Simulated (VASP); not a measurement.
**BaO in VASP 6.6.1, single-point calculation**

INCAR

```
LCHARG = .FALSE.
EDIFF = 1E-7
ISMEAR = 2
NSW = 0
LREAL = .FALSE.
ISIF = 2
NELM = 59
GGA = PE
LWAVE = .FALSE.
NBANDS = 15
PREC = Accurate
IBRION = -1
SIGMA = 0.4
ENCUT = 520
LASPH = .TRUE.
```

KPOINTS

```
KPOINTS created by Atomic Simulation Environment
0
Gamma
8 8 8
0 0 0
```

POSCAR

```
Ba O
 1.0000000000000000
     0.0000000000000000    2.7165038279000000    2.7165038279000000
     2.7165038279000000    0.0000000000000000    2.7165038279000000
     2.7165038279000000    2.7165038279000000    0.0000000000000000
 Ba  O
   1   1
Cartesian
  0.0000000000000000  0.0000000000000000  0.0000000000000000
  2.7165038279000000  2.7165038279000000  2.7165038279000000
```

The recommended PBE PAW datasets give the neutral cell 16 valence electrons.

Command

```
mpirun -np 1 vasp_std
```

OSZICAR

```
N       E                     dE             d eps       ncg     rms          rms(c)
DAV:   1     0.813072411288E+02    0.81307E+02   -0.77463E+03   870   0.985E+02
DAV:   2    -0.103870023333E+02   -0.91694E+02   -0.81768E+02  1225   0.206E+02
DAV:   3    -0.143115811587E+02   -0.39246E+01   -0.38818E+01  1056   0.424E+01
DAV:   4    -0.143547513914E+02   -0.43170E-01   -0.43148E-01  1081   0.470E+00
DAV:   5    -0.143555454505E+02   -0.79406E-03   -0.79406E-03  1011   0.539E-01    0.987E+00
DAV:   6    -0.119286785757E+02    0.24269E+01   -0.85369E+00   919   0.228E+01    0.640E+00
DAV:   7    -0.117255146945E+02    0.20316E+00   -0.57380E-01  1004   0.608E+00    0.244E+00
DAV:   8    -0.117012942394E+02    0.24220E-01   -0.92976E-02  1073   0.310E+00    0.524E-01
DAV:   9    -0.117020857448E+02   -0.79151E-03   -0.84404E-03  1003   0.872E-01    0.157E-01
DAV:  10    -0.117032084442E+02   -0.11227E-02   -0.23139E-03   940   0.379E-01    0.461E-02
DAV:  11    -0.117031885602E+02    0.19884E-04   -0.16337E-04  1052   0.114E-01    0.227E-02
DAV:  12    -0.117031950746E+02   -0.65144E-05   -0.22591E-05   947   0.431E-02    0.377E-03
DAV:  13    -0.117031949956E+02    0.78948E-07   -0.13538E-06  1122   0.101E-02    0.165E-03
DAV:  14    -0.117031951107E+02   -0.11511E-06   -0.42083E-07   968   0.577E-03    0.805E-04
DAV:  15    -0.117031951103E+02    0.42905E-09   -0.35264E-08   561   0.158E-03
   1 F= -.11703195E+02 E0= -.11707921E+02  d E =0.189054E-01
```

From OUTCAR

```
k-points           NKPTS =     29   k-points in BZ     NKDIM =     29   number of bands    NBANDS=     15

   NELECT =      16.0000    total number of electrons

   dimension x,y,z NGX =    30 NGY =   30 NGZ =   30
   dimension x,y,z NGXF=    60 NGYF=   60 NGZF=   60

  energy-cutoff  :      520.00
  volume of cell :       40.09
      direct lattice vectors                 reciprocal lattice vectors
     0.000000000  2.716503828  2.716503828    -0.184060112  0.184060112  0.184060112
     2.716503828  0.000000000  2.716503828     0.184060112 -0.184060112  0.184060112
     2.716503828  2.716503828  0.000000000     0.184060112  0.184060112 -0.184060112

 k-points in reciprocal lattice and weights: KPOINTS created by Atomic Simulation Env
   0.00000000  0.00000000  0.00000000       0.002
   0.12500000  0.00000000  0.00000000       0.016
   0.25000000  0.00000000  0.00000000       0.016
   0.37500000  0.00000000  0.00000000       0.016
   0.50000000  0.00000000  0.00000000       0.008
   0.12500000  0.12500000  0.00000000       0.012
   0.25000000  0.12500000  0.00000000       0.047
   0.37500000  0.12500000  0.00000000       0.047
   ...

 E-fermi :   2.2564

 k-point     1 :       0.0000    0.0000    0.0000
  band No.  band energies     occupation
      1     -23.6444      2.00000
      2     -12.8948      2.00000
      3      -8.0288      2.00000
      4      -8.0288      2.00000
      5      -8.0288      2.00000
      6       1.8011      2.08630
      7       1.8011      2.08630
      8       1.8011      2.08630
      9       6.0967      0.00000
     10       6.9345      0.00000
     11       6.9345      0.00000
     12       6.9345      0.00000
     13       9.3504      0.00000
     14       9.3504      0.00000
     15      12.3029      0.00000

 k-point     2 :       0.1250    0.0000    0.0000
  band No.  band energies     occupation
      1     -23.5986      2.00000
      2     -13.0244      2.00000
      3      -8.0675      2.00000
      4      -8.0491      2.00000
      5      -8.0491      2.00000
      6       1.4537      1.99014
      7       1.5776      2.00027
      8       1.5776      2.00027
      9       6.6825      0.00000
     10       6.8910      0.00000
     11       7.2442      0.00000
     12       7.2442      0.00000
     13       9.7904      0.00000
     14       9.7904      0.00000
     15      13.3206      0.00000

 k-point     3 :       0.2500    0.0000    0.0000
  band No.  band energies     occupation
      1     -23.4845      2.00000
      2     -13.3384      2.00000
      3      -8.1538      2.00000
      4      -8.0968      2.00000
      5      -8.0968      2.00000
      6       0.7953      1.99998
      7       1.1048      1.99898
      8       1.1048      1.99898
      9       6.7381      0.00000
     10       8.0848      0.00000
     11       8.0848      0.00000
     12       8.4119      0.00000
     13      10.8731      0.00000
     14      10.8731      0.00000
     15      15.5366      0.00000

 ...

  Total        2.0559573      2.0559573      2.0559573     -0.0000000     -0.0000000     -0.0000000
  in kB       82.1606224     82.1606224     82.1606224     -0.0000000     -0.0000000     -0.0000000
  external PRESSURE =      82.1606224 kB  Pullay stress =       0.0000000 kB

 POSITION                                       TOTAL-FORCE (eV/Angst)
 -----------------------------------------------------------------------------------
      0.00000      0.00000      0.00000         0.000000     -0.000000     -0.000000
      2.71650      2.71650      2.71650         0.000000      0.000000      0.000000
 -----------------------------------------------------------------------------------
    total drift:                                0.000000      0.000000      0.000000

  FREE ENERGIE OF THE ION-ELECTRON SYSTEM (eV)
  ---------------------------------------------------
  free  energy   TOTEN  =       -11.7031951103 eV

  energy  without entropy=      -11.7221004631  energy(sigma->0) =      -11.70792145
```

It converged. Results: gap between bands v and c on the k mesh 1.76 eV; least direct gap on the k mesh 1.76 eV; pressure 8.2 GPa. Band v is the last that the valence electrons fill when counted band by band, and c is the next.

One setting is odd (smearing far too wide), but here it hardly changes the result.

On sound settings PBE gives a gap of 1.76 eV on its mesh and a pressure of 8.5 GPa for the intended cell. This run's energy (σ→0) differs from it by 0 meV an atom.

The run took about 15 s on one core of a shared host (Intel Xeon Platinum 8488C) and held 0.17 GiB at most.
